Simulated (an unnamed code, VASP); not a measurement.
# Al21In3Ga32N56 (GaN/AlInN (0001) stack, 3 of 24 barrier cations In): VASP beside the unnamed code, part 2 of 2

Aim: how closely do two programs agree when they are given the same cell, functional and k mesh? The structure shown is the start of the unnamed-code relaxation below; VASP solves that cell, so the two are compared at the walk's first step.

VASP 6.6.1 and the unnamed code.

So far: The structure; the unnamed code: relaxation, PBE.

## Step 3: VASP: single point, PBE, start cell

Level of this step: PBE; plane waves and PAW (Ga_d, N, Al, In_d) (VASP).

The same cell, functional, mesh and smearing now go to VASP, with its own data sets.

Lines of VASP's logs that name or quote its potential files are left out.

INCAR reads:

```
SYSTEM = Al21In3Ga32N56
PREC = Accurate
ENCUT = 520
EDIFF = 1E-06
NELM = 120
ISMEAR = -1
SIGMA = 0.025
LREAL = Auto
ALGO = Normal
GGA = PE
NBANDS = 480
LORBIT = 11
LWAVE = .FALSE.
LCHARG = .FALSE.
ISIF = 2
LASPH = .TRUE.
GGA_COMPAT = .FALSE.
EFERMI = MIDGAP
KPAR = 4
```

POSCAR reads:

```
Al21In3Ga32N56
1.0
    6.4400000000      0.0000000000      0.0000000000
   -3.2200000000      5.5772000000      0.0000000000
    0.0000000000      0.0000000000     35.9600000000
Ga N Al In
32 56 21 3
Direct
    0.1696336883      0.3316897368      0.0175806452
    0.0030463048      0.9979559636      0.0907897664
    0.1654043392      0.3322993617      0.1639905451
    0.0008820940      0.0015778527      0.2359093437
    0.1678580538      0.3314925052      0.3091796440
    0.9978627168      0.9989241914      0.3817992214
    0.1643902648      0.3339668651      0.4556395996
    0.0005379979      0.0045542566      0.5278309232
    0.1672878998      0.8336441225      0.0175194661
    0.0030460531      0.5005020440      0.0905005562
    0.1659159920      0.8334468909      0.1632591769
    0.0017450964      0.5015957828      0.2359204672
    0.1660933624      0.8334289608      0.3086596218
    0.9990413342      0.4964677616      0.3820800890
    0.1655586298      0.8312414832      0.4554810901
    0.0042460386      0.5009144374      0.5273109010
    0.6692233051      0.3282292190      0.0175305895
    0.4998038832      0.9993903751      0.0912096774
    0.6641251749      0.3341820268      0.1637208009
    0.5016270904      0.0006454852      0.2364905451
    0.6725988508      0.3363157140      0.3095105673
    0.5032863983      0.0028150326      0.3819187987
    0.6611972859      0.3286057520      0.4542602892
    0.4974371509      0.9963960410      0.5282703003
    0.6627633147      0.8385390519      0.0179505006
    0.5001779673      0.4983683569      0.0907007786
    0.6685939270      0.8365667360      0.1636290323
    0.5040119254      0.5041418633      0.2366907675
    0.6649741561      0.8366563867      0.3091295884
    0.5014545713      0.5024743599      0.3821190211
[... 76 atom lines left out ...]
    0.4971419940      0.4976690813      0.8075111235
    0.6693957597      0.8359033207      0.8767908788
    0.5025309768      0.5030122642      0.9461902113
    0.1680911925      0.8336979129      0.7380700779
    0.9959979350      0.4934554974      0.8080005562
    0.1661977247      0.8330165675      0.8770912125
```

KPOINTS reads:

```
Automatic mesh
0
Gamma
3 3 1
0 0 0
```

PAW data sets: Ga_d, N, Al and In_d (PBE family, release 64).

Command:

```console
> mpirun -np 16 vasp_std
```

Numbers of over 12 decimals in the logs are rounded to 6 here.

What it wrote:

```text
[banner, memory and clock lines left out]
running   16 mpi-ranks, on    1 nodes
[...]
|                                                                             |
|           W    W    AA    RRRRR   N    N  II  N    N   GGGG   !!!           |
|           W    W   A  A   R    R  NN   N  II  NN   N  G    G  !!!           |
|           W    W  A    A  R    R  N N  N  II  N N  N  G       !!!           |
|           W WW W  AAAAAA  RRRRR   N  N N  II  N  N N  G  GGG   !            |
|           WW  WW  A    A  R   R   N   NN  II  N   NN  G    G                |
|           W    W  A    A  R    R  N    N  II  N    N   GGGG   !!!           |
|                                                                             |
|     For optimal performance we recommend to set                             |
|       NCORE = 2 up to number-of-cores-per-socket                            |
|     NCORE specifies how many cores store one orbital (NPAR=cpu/NCORE).      |
|     This setting can greatly improve the performance of VASP for DFT.       |
|     The default, NCORE=1 might be grossly inefficient on modern             |
|     multi-core architectures or massively parallel machines. Do your        |
|     Unfortunately you need to use the default for GW and RPA                |
|     calculations (for HF NCORE is supported but not extensively tested      |
|     yet).                                                                   |
|                                                                             |

 LDA part: xc-table for (Slater+PW92), standard interpolation
 POSCAR, INCAR and KPOINTS ok, starting setup
[...]
entering main loop
       N       E                     dE             d eps       ncg     rms          rms(c)
DAV:   1     0.142804548336E+05    0.14280E+05   -0.28012E+05  4800   0.264E+03
DAV:   2     0.323164269340E+04   -0.11049E+05   -0.10480E+05  4800   0.788E+02
DAV:   3    -0.269309732175E+03   -0.35010E+04   -0.32476E+04  5976   0.304E+02
DAV:   4    -0.798528150465E+03   -0.52922E+03   -0.51782E+03  6168   0.121E+02
[...]
DAV:  17    -0.725861283175E+03   -0.94732E-04   -0.10819E-03  7704   0.896E-02    0.279E-02
DAV:  18    -0.725861287633E+03   -0.44580E-05   -0.75523E-05  7224   0.321E-02    0.203E-02
DAV:  19    -0.725861287948E+03   -0.31522E-06   -0.71455E-06  4768   0.235E-02
   1 F= -.72586129E+03 E0= -.72586129E+03  d E =-.518806E-14
```

OUTCAR, selected parts (step 3):

```text
  FREE ENERGIE OF THE ION-ELECTRON SYSTEM (eV)
  ---------------------------------------------------
  free  energy   TOTEN  =      -725.8612879482 eV

  energy  without entropy=     -725.8612879482  energy(sigma->0) =     -725.86128795
```

The run ends at a pressure of 1.66 GPa, with forces up to 6.5 eV/Å.

## Step 4: Differences

Known differences besides the potentials themselves: the cutoff is 420 eV in the unnamed code and 520 eV in VASP (PREC = Accurate, projectors in real space). Total energies have different zeros and are not compared.

Forces on 9 of the 112 atoms, those with the largest forces and the largest differences (eV/Å; atoms numbered as in POSCAR):

| atom | unnamed code x, y, z | VASP x, y, z |
| --- | --- | --- |
| N43 | 4.335, -2.384, -1.544 | 4.340, -2.387, -1.550 |
| N56 | -0.087, -4.921, -1.677 | -0.086, -4.929, -1.682 |
| N57 | -0.117, 3.844, 3.978 | -0.118, 3.865, 3.972 |
| N58 | -0.382, -4.832, 4.385 | -0.384, -4.840, 4.375 |
| N59 | 0.246, 0.113, 6.029 | 0.245, 0.114, 6.025 |
| N71 | -4.701, -2.732, -2.067 | -4.701, -2.733, -2.075 |
| N72 | 4.501, 2.853, -1.895 | 4.506, 2.856, -1.902 |
| In111 | 0.181, 0.998, -1.248 | 0.173, 0.981, -1.216 |
| In112 | -0.438, 0.120, -0.969 | -0.435, 0.115, -0.930 |

The forces differ by 5.3 meV/Å r.m.s., which is 0.5 % of the r.m.s. force of 0.983 eV/Å (both taken over all components).

## Step 5: What came out

- r.m.s. force difference (single point, PBE, start cell): 0.54 % of the r.m.s. force

**Reading.** The r.m.s. force difference is 0.54 % of the r.m.s. force (single point, PBE, start cell), within the 3 % picked in this series as the mark of a large difference. VASP runs on this material, other cells and data sets included, that failed, so that no pair exists: single point, PBE (timeout). Such differences can come from data sets, numerical settings and the points named under the comparisons, not from the functional's error against experiment.

[Lines on the potential files, build, host, timing and source positions are cut from VASP's logs without a mark.]

[Logs are printed without paths, hosts, clocks, repeated set-up lines and the standing remarks that a program may print on its own settings, such as how far it seeks lower states.]

[Hosts, paths, dates, database ids (printed as entryN), source tags and the programs' standing remarks are cut or masked in the printed files.]

[VASP runs that did not converge can be left out without a line of their own.]
